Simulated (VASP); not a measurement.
Data:

```yaml
crystal:
  lattice:
    - [0.00000, 2.14544, 2.16711]
    - [2.16711, 0.00000, 2.16711]
    - [2.16711, 2.14544, 0.00000]
  atoms:
    - { symbol: Ti, position: [0.00000, 0.00000, 0.00000] }
    - { symbol: C, position: [0.50000, 0.50000, 0.50000] }
```

These are PBE GGA, VASP's PBE PAW potentials (set 64) (plane waves; VASP) values and carry that method's errors. Run with 600 eV cut-off, 14×14×14 Γ-centred mesh, first-order Methfessel-Paxton smearing of 0.10 eV, potentials Ti_sv C.

Q: Give the stress tensor in GPa (positive for a compressed cell).

A: 
```
1.12  0.00  0.00
0.00  5.21  0.00
0.00  0.00  1.12
```
The pressure is its mean diagonal, 2.48 GPa.

The compound is TiC in the rock salt structure. This cell was strained or had an atom moved on purpose.
